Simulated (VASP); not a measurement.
VASP runs on KAg₂AsO₄ (space group I-42m) share one base input (PBEsol GGA, plane waves, VASP's PBE PAW potentials (set 64)) and change the settings named in each case.

File KPOINTS:
```
Automatic mesh
0
Gamma
5 5 5
0 0 0
```

File POSCAR:
```
KAg2AsO4
1
   -3.0037450000     3.0037450000     3.6043250000
    3.0037450000    -3.0037450000     3.6043250000
    3.0037450000     3.0037450000    -3.6043250000
K Ag As O
1 2 1 4
Direct
  0.5000000000   0.5000000000   0.0000000000
  0.7500000000   0.2500000000   0.5000000000
  0.2500000000   0.7500000000   0.5000000000
  0.0000000000   0.0000000000   0.0000000000
  0.6944300000   0.0304300000   0.0000000000
  0.9695700000   0.9695700000   0.6640000000
  0.0304300000   0.6944300000   0.0000000000
  0.3055700000   0.3055700000   0.3360000000
```

**INCAR**
```
SYSTEM = KAg2AsO4
PREC = Accurate
ENCUT = 400
EDIFF = 1E-6
NELM = 100
ALGO = Normal
LREAL = .FALSE.
LASPH = .TRUE.
ISMEAR = -1
SIGMA = 0.02
GGA = PS
LMAXMIX = 4
LWAVE = .FALSE.
LCHARG = .FALSE.
ISIF = 2
```

POTCAR, in this order: K_sv Ag As O (PBE.64 set). Program: vasp_std.

| change | E (eV/atom) | P (GPa) | largest force (eV/Å) | gap on the mesh (eV) | −TS (eV) |
|---|---|---|---|---|---|
| base run | -5.1969 | -7.48 | 0.085 | 0.13 | -0.0002 |
| GGA removed, POTCAR K_sv Ag As O (LDA.64 set) | -5.5690 | -11.17 | 0.274 | 0.09 | -0.0003 |
| GGA_COMPAT = .FALSE., LNONCOLLINEAR = .TRUE., LSORBIT = .TRUE., MAGMOM = 0.0 0.0 0.0 0.0 0.0 0.0 0.0 0.0 0.0 0.0 0.0 0.0 0.0 0.0 0.0 0.0 0.0 0.0 0.0 0.0 0.0 0.0 0.0 0.0, program vasp_ncl | … | … | … | … | … |
| KPOINTS 6×6×6 Γ-centred mesh | … | … | … | … | … |

Question: What belongs in the gaps?

Answer: 
- GGA_COMPAT = .FALSE., LNONCOLLINEAR = .TRUE., LSORBIT = .TRUE., MAGMOM = 0.0 0.0 0.0 0.0 0.0 0.0 0.0 0.0 0.0 0.0 0.0 0.0 0.0 0.0 0.0 0.0 0.0 0.0 0.0 0.0 0.0 0.0 0.0 0.0, program vasp_ncl, E (eV/atom): -5.2036
- GGA_COMPAT = .FALSE., LNONCOLLINEAR = .TRUE., LSORBIT = .TRUE., MAGMOM = 0.0 0.0 0.0 0.0 0.0 0.0 0.0 0.0 0.0 0.0 0.0 0.0 0.0 0.0 0.0 0.0 0.0 0.0 0.0 0.0 0.0 0.0 0.0 0.0, program vasp_ncl, P (GPa): -7.50
- GGA_COMPAT = .FALSE., LNONCOLLINEAR = .TRUE., LSORBIT = .TRUE., MAGMOM = 0.0 0.0 0.0 0.0 0.0 0.0 0.0 0.0 0.0 0.0 0.0 0.0 0.0 0.0 0.0 0.0 0.0 0.0 0.0 0.0 0.0 0.0 0.0 0.0, program vasp_ncl, largest force (eV/Å): 0.083
- GGA_COMPAT = .FALSE., LNONCOLLINEAR = .TRUE., LSORBIT = .TRUE., MAGMOM = 0.0 0.0 0.0 0.0 0.0 0.0 0.0 0.0 0.0 0.0 0.0 0.0 0.0 0.0 0.0 0.0 0.0 0.0 0.0 0.0 0.0 0.0 0.0 0.0, program vasp_ncl, gap on the mesh (eV): 0.11
- GGA_COMPAT = .FALSE., LNONCOLLINEAR = .TRUE., LSORBIT = .TRUE., MAGMOM = 0.0 0.0 0.0 0.0 0.0 0.0 0.0 0.0 0.0 0.0 0.0 0.0 0.0 0.0 0.0 0.0 0.0 0.0 0.0 0.0 0.0 0.0 0.0 0.0, program vasp_ncl, −TS (eV): -0.0002
- KPOINTS 6×6×6 Γ-centred mesh, E (eV/atom): -5.1971
- KPOINTS 6×6×6 Γ-centred mesh, P (GPa): -7.49
- KPOINTS 6×6×6 Γ-centred mesh, largest force (eV/Å): 0.084
- KPOINTS 6×6×6 Γ-centred mesh, gap on the mesh (eV): 0.07
- KPOINTS 6×6×6 Γ-centred mesh, −TS (eV): -0.0002

Energies of different potentials or functionals have different zeros.

The structure comes from a computed database's KAg2AsO4 entry (I-42m); how it stands against other phases isn't given here. The cell was not relaxed at this level.
